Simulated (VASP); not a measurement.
# RbAlH4 in VASP: a series of runs

Runs on RbAlH4. Level: PBE. Tasks: single point.

Everything below comes from runs of VASP 6.6.1. Logs are shortened: lines on timing, memory, paths and dates and some standing lists are left out, and cuts for length are marked.

## 1. The cell of the first run

The structure is tetragonal, space group P4/mmm (No. 123). Conventional cell: a = 4.046 Å, b = 4.046 Å, c = 7.802 Å, α = 90.00°, β = 90.00°, γ = 90.00°. Within 4.5 Å of Rb (site symmetry 4/mmm) lie 16 H at 3.41 to 4.39 Å and 4 Rb at 4.05 Å. Al (site symmetry 4/mmm) has 6 H at 2.02 to 2.04 Å within 2.7 Å. H (site symmetry 4mm) has 1 Al at 2.04 Å within 2.7 Å. Within 2.7 Å of H (site symmetry mmm) lie 2 Al at 2.02 Å.

## 2. Single point, PBE

Contents of INCAR:

```
PREC = Accurate
ENCUT = 500
EDIFF = 1E-6
ISMEAR = 0
SIGMA = 0.1
LREAL = F
LASPH = T
NELM = 120
ALGO = Normal
ISIF = 2
LWAVE = F
LCHARG = T
GGA = PE
LELF = T
LVHAR = T
NBANDS = 17
GGA_COMPAT = F
```

Contents of KPOINTS:

```
regular mesh
0
Gamma
  4 4 2
```

Contents of POSCAR:

```
RbAlH4
1.0
    4.0459394800      0.0000000000      0.0000000000
    0.0000000000      4.0459394800      0.0000000000
    0.0000000000      0.0000000000      7.8015213000
Rb Al H
1 1 4
Direct
    0.5000000000      0.5000000000      0.5000000000
    0.0000000000      0.0000000000      0.0000000000
    0.0000000000      0.0000000000      0.7380762400
    0.5000000000      0.0000000000      0.0000000000
    0.0000000000      0.5000000000      0.0000000000
    0.0000000000      0.0000000000      0.2619237600
```

Potentials or basis: VASP PAW PBE potentials, release 64 (Rb_sv, Al, H).

Command:

```
> cat potpaw_PBE.64/Rb_sv/POTCAR potpaw_PBE.64/Al/POTCAR potpaw_PBE.64/H/POTCAR > POTCAR
> mpirun -np 1 vasp_std > vasp.out
```

OUTCAR:

```text
PREC = Accurate
   ENCUT = 500
   EDIFF = 1E-6
   ISMEAR = 0
   LREAL = F
   LASPH = T
   NELM = 120
   ISIF = 2
   GGA = PE

 ion  position               nearest neighbor table
   1  0.500  0.500  0.500-
   2  0.000  0.000  0.000-   4 2.02   5 2.02   5 2.02   4 2.02   3 2.04   6 2.04
   3  0.000  0.000  0.738-   2 2.04
   4  0.500  0.000  0.000-   2 2.02   2 2.02
   5  0.000  0.500  0.000-   2 2.02   2 2.02
   6  0.000  0.000  0.262-   2 2.04

  LATTYP: Found a simple tetragonal cell.
 ALAT       =     4.0459394800
 C/A-ratio  =     1.9282347990

  Lattice vectors:

 A1 = (   4.0459394800,   0.0000000000,   0.0000000000)
 A2 = (   0.0000000000,   4.0459394800,   0.0000000000)
 A3 = (   0.0000000000,   0.0000000000,   7.8015213000)

Analysis of symmetry for initial positions (statically):
=====================================================================
 Subroutine PRICEL returns:
 Original cell was already a primitive cell.

 Routine SETGRP: Setting up the symmetry group for a
 simple tetragonal supercell.

 Subroutine GETGRP returns: Found 16 space group operations
 (whereof 16 operations were pure point group operations)
 out of a pool of 16 trial point group operations.

The static configuration has the point symmetry D_4h.

Analysis of symmetry for dynamics (positions and initial velocities):
=====================================================================
 Subroutine PRICEL returns:
 Original cell was already a primitive cell.

 Routine SETGRP: Setting up the symmetry group for a
 simple tetragonal supercell.

 Subroutine GETGRP returns: Found 16 space group operations
 (whereof 16 operations were pure point group operations)
 out of a pool of 16 trial point group operations.

The dynamic configuration has the point symmetry D_4h.

 Subroutine INISYM returns: Found 16 space group operations
 (whereof 16 operations are pure point group operations),
 and found     1 'primitive' translations

----------------------------------------------------------------------------------------

                                     Primitive cell

  volume of cell :     127.7080

  direct lattice vectors                    reciprocal lattice vectors
     4.045939480  0.000000000  0.000000000     0.247161384  0.000000000  0.000000000
     0.000000000  4.045939480  0.000000000     0.000000000  0.247161384  0.000000000
     0.000000000  0.000000000  7.801521300     0.000000000  0.000000000  0.128180128

  length of vectors
     4.045939480  4.045939480  7.801521300     0.247161384  0.247161384  0.128180128

  position of ions in fractional coordinates (direct lattice)
     0.500000000  0.500000000  0.500000000
     0.000000000  0.000000000  0.000000000
     0.000000000  0.000000000  0.738076240
     0.500000000  0.000000000  0.000000000
     0.000000000  0.500000000  0.000000000
     0.000000000  0.000000000  0.261923760

  ion indices of the primitive-cell ions
   primitive index   ion index
                 1           1
                 2           2
                 3           3
                 4           4
                 5           5
                 6           6

----------------------------------------------------------------------------------------

 KPOINTS: regular mesh

Automatic generation of k-mesh.
 Grid dimensions read from file:
 generate k-points for:    4    4    2

 Generating k-lattice:

  Cartesian coordinates                     Fractional coordinates (reciprocal lattice)
     0.061790346  0.000000000  0.000000000     0.250000000  0.000000000  0.000000000
     0.000000000  0.061790346  0.000000000     0.000000000  0.250000000  0.000000000
     0.000000000  0.000000000  0.064090064     0.000000000  0.000000000  0.500000000

  Length of vectors
     0.061790346  0.061790346  0.064090064

  Shift w.r.t. Gamma in fractional coordinates (k-lattice)
     0.000000000  0.000000000  0.000000000

 Subroutine IBZKPT returns following result:
 ===========================================

 Found     12 irreducible k-points:

 Following reciprocal coordinates:
            Coordinates               Weight
  0.000000  0.000000  0.000000      1.000000
  0.250000  0.000000  0.000000      4.000000
  0.500000  0.000000  0.000000      2.000000
  0.250000  0.250000  0.000000      4.000000
  0.500000  0.250000  0.000000      4.000000
  0.500000  0.500000  0.000000      1.000000
  0.000000  0.000000  0.500000      1.000000
  0.250000  0.000000  0.500000      4.000000
  0.500000  0.000000  0.500000      2.000000
  0.250000  0.250000  0.500000      4.000000
  0.500000  0.250000  0.500000      4.000000
  0.500000  0.500000  0.500000      1.000000
   k-points           NKPTS =     12   k-points in BZ     NKDIM =     12   number of bands    NBANDS=     17
   number of dos      NEDOS =    301   number of ions     NIONS =      6
   total plane-waves  NPLWV =  54000
   dimension x,y,z NGX =    30 NGY =   30 NGZ =   60
   dimension x,y,z NGXF=    60 NGYF=   60 NGZF=  120
   ions per type =               1   1   4
   NGX,Y,Z   is equivalent  to a cutoff of  12.33, 12.33, 12.79 a.u.
   NGXF,Y,Z  is equivalent  to a cutoff of  24.65, 24.65, 25.57 a.u.
 SYSTEM =  unknown system
   PREC   = accura    normal or accurate (medium, high low for compatibility)
   ISTART =      0    job   : 0-new  1-cont  2-samecut
   ICHARG =      2    charge: 1-file 2-atom 10-const
   ISPIN  =      1    spin polarized calculation?
   LNONCOLLINEAR =      F non collinear calculations
   LSORBIT =      F    spin-orbit coupling
   LASPH  =      T    aspherical Exc in radial PAW
   ENCUT  =  500.0 eV  36.75 Ry    6.06 a.u.   7.38  7.38 14.22*2*pi/ulx,y,z
   NELM   =    120;   NELMIN=  2; NELMDL= -5     # of ELM steps
   EDIFF  = 0.1E-05   stopping-criterion for ELM
   LREAL  =      F    real-space projection
   EDIFFG = 0.1E-04   stopping-criterion for IOM
   NSW    =      0    number of steps for IOM
   IBRION =     -1    ionic relax: 0-MD 1-quasi-New 2-CG
   NFREE  =      0    steps in history (QN), initial steepest desc. (CG)
   ISIF   =      2    stress and relaxation
   ISYM   =      2    0-nonsym 1-usesym 2-fastsym
   POTIM  = 0.5000    time-step for ionic-motion
   TEBEG  =    0.0;   TEEND  =   0.0 temperature during run
   PSTRESS=    0.0 pullay stress
   NELECT =      16.0000    total number of electrons
   NUPDOWN=      -1.0000    fix difference up-down
   EMIN   =  10.00;   EMAX   =-10.00  energy-range for DOS
   EFERMI =   0.00;   METHOD = LEGACY
   ISMEAR =     0;   SIGMA  =   0.10  broadening in eV -4-tet -1-fermi 0-gaus
   EFERMI_NEDOS =   21; number of points for ismear=-14 and -15
   IALGO  =     38    algorithm
   IMIX   =      4    mixing-type and parameters
     AMIX     =   0.40;   BMIX     =  1.00
     AMIX_MAG =   1.60;   BMIX_MAG =  1.00
  volume/ion in A,a.u.               =      21.28       143.64
  Fermi-wavevector in a.u.,A,eV,Ry     =   0.819173  1.548012  9.130107  0.671044
  Thomas-Fermi vector in A             =   1.929930
   LORBIT       =      0    0 simple, 1 ext, 2 COOP (PROOUT), +10 PAW based schemes
   GGA     = PE    functional components
   LHFCALC =     F    Hartree Fock is set to
   AEXX    =    0.0000 exact exchange contribution
   IVDW    =     0    specifies the selected vdW correction
   LEPSILON=     F    determine dielectric tensor
   LRPA    =     F    only Hartree local field effects (RPA)
 non-spin polarized calculation
 Gauss-broadening in eV      SIGMA  =   0.10
  energy-cutoff  :      500.00
  volume of cell :      127.71
 maximum number of plane-waves:      3277
 NGX is ok and might be reduce to    30
   NGX = 15   NGY = 15   NGZ = 29

 number of electron      15.9999996 magnetization

 Free energy of the ion-electron system (eV)
  ---------------------------------------------------
  ext. energy  EPLUGINS =         0.00000000
  ---------------------------------------------------
  free energy    TOTEN  =       -17.40718607 eV

  energy without entropy =      -17.40718607  energy(sigma->0) =      -17.40718607

 E-fermi :  -0.6604     XC(G=0):  -6.5452

 val. band max:       -1.1948374482   @ k =   0.0000   0.0000   0.5000
 cond. band min:       0.0769827468   @ k =   0.5000   0.5000   0.0000
 fundamental gap:      1.2718201950
 Fermi energy:        -0.6604031111

 k-point     1 :       0.0000    0.0000    0.0000
  band No.  band energies     occupation
      1     -28.5383      2.00000
      2     -12.5397      2.00000
      3     -12.4711      2.00000
      4     -12.4711      2.00000
      5      -7.0125      2.00000
      6      -3.2287      2.00000
[... 9 lines left out ...]
     16       6.1539      0.00000
     17       6.6584      0.00000

 k-point     2 :       0.2500    0.0000    0.0000
  band No.  band energies     occupation
      1     -28.5270      2.00000
      2     -12.6592      2.00000
      3     -12.5152      2.00000
      4     -12.4545      2.00000
      5      -6.5669      2.00000
      6      -3.1028      2.00000
[... 9 lines left out ...]
     16       6.3596      0.00000
     17       6.3928      0.00000

 k-point     3 :       0.5000    0.0000    0.0000
  band No.  band energies     occupation
      1     -28.5157      2.00000
      2     -12.8371      2.00000
      3     -12.4904      2.00000
      4     -12.4378      2.00000
      5      -5.8021      2.00000
      6      -3.8845      2.00000
[... 152 lines left out ...]
 k-point    11 :       0.5000    0.2500    0.5000
  band No.  band energies     occupation
      1     -28.5048      2.00000
      2     -12.8071      2.00000
      3     -12.6115      2.00000
      4     -12.4707      2.00000
      5      -5.3053      2.00000
      6      -3.7048      2.00000
[... 9 lines left out ...]
     16       5.0895      0.00000
     17       7.5147      0.00000

 k-point    12 :       0.5000    0.5000    0.5000
  band No.  band energies     occupation
      1     -28.4938      2.00000
      2     -12.7769      2.00000
      3     -12.7769      2.00000
      4     -12.4504      2.00000
      5      -4.1298      2.00000
      6      -3.5258      2.00000
[... 9 lines left out ...]
     16       5.0952      0.00000
     17       7.9456      0.00000

------------------------ aborting loop because EDIFF is reached ----------------------------------------

  FORCE on cell =-STRESS in cart. coord.  units (eV):
  Direction    XX          YY          ZZ          XY          YZ          ZX
  --------------------------------------------------------------------------------------
  -------------------------------------------------------------------------------------
  Total       -4.8942628     -4.8942628     -8.0860081      0.0000000      0.0000000     -0.0000000
  in kB      -61.4016168    -61.4016168   -101.4440764      0.0000000      0.0000000     -0.0000000
  external PRESSURE =     -74.7491033 kB  Pullay stress =       0.0000000 kB

 VOLUME and BASIS-vectors are now :
 -----------------------------------------------------------------------------
  energy-cutoff  :      500.00
  volume of cell :      127.71
      direct lattice vectors                 reciprocal lattice vectors
     4.045939480  0.000000000  0.000000000     0.247161384  0.000000000  0.000000000
     0.000000000  4.045939480  0.000000000     0.000000000  0.247161384  0.000000000
     0.000000000  0.000000000  7.801521300     0.000000000  0.000000000  0.128180128

 POSITION                                       TOTAL-FORCE (eV/Angst)
 -----------------------------------------------------------------------------------
      2.02297      2.02297      3.90076         0.000000     -0.000000      0.000000
      0.00000      0.00000      0.00000         0.000000     -0.000000      0.000000
      0.00000      0.00000      5.75812        -0.000000      0.000000      0.948840
      2.02297      0.00000      0.00000         0.000000     -0.000000      0.000000
      0.00000      2.02297      0.00000         0.000000     -0.000000      0.000000
      0.00000      0.00000      2.04340         0.000000      0.000000     -0.948840
 -----------------------------------------------------------------------------------
    total drift:                                0.000000      0.000000      0.000000

  FREE ENERGIE OF THE ION-ELECTRON SYSTEM (eV)
  ---------------------------------------------------
  free  energy   TOTEN  =       -17.4071860675 eV

  energy  without entropy=      -17.4071860675  energy(sigma->0) =      -17.40718607
```

It took 24 s on 1 thread of Intel Xeon 8481C, shared host; peak memory 0.22 GiB.

What came out:

```
Free energy            : -17.4072 eV
Pressure               : -7.5 GPa
Largest force          : 0.949 eV/Å
Band gap on the k mesh : 1.27 eV (least direct gap 2.59 eV)
```

Forces in eV/Å, atoms in the order of the input:
```
Rb   0.000  0.000  0.000
Al   0.000  0.000  0.000
H    0.000  0.000  0.949
H    0.000  0.000  0.000
H    0.000  0.000  0.000
H    0.000  0.000 -0.949
```

Levels at points of the mesh, in eV from the valence-band top:
```
           k point  band 4  band 5  band 6  band 7  band 8  band 9  band 10  band 11  band 12  band 13
(0.00, 0.00, 0.00)  -11.28   -5.82   -2.03   -1.18    0.00    3.32     4.42     4.42     4.73     5.82
(0.50, 0.00, 0.00)  -11.24   -4.61   -2.69   -1.77   -0.33    3.36     4.06     4.86     5.06     5.89
(0.50, 0.50, 0.00)  -11.26   -3.04   -2.32   -2.32   -1.31    1.27     4.53     4.53     4.56     5.76
(0.00, 0.00, 0.50)  -11.28   -5.77   -2.57   -0.33    0.00    2.63     4.38     4.38     4.70     6.00
(0.50, 0.00, 0.50)  -11.24   -4.61   -2.67   -1.84   -0.16    2.93     4.28     5.00     5.11     5.48
(0.50, 0.50, 0.50)  -11.26   -2.94   -2.33   -2.33   -1.67    2.24     4.07     4.98     5.22     5.22
```

Caveat: the cell stands under tension. A k mesh can miss the band edges.

(Part 1 of 2 ends here.)
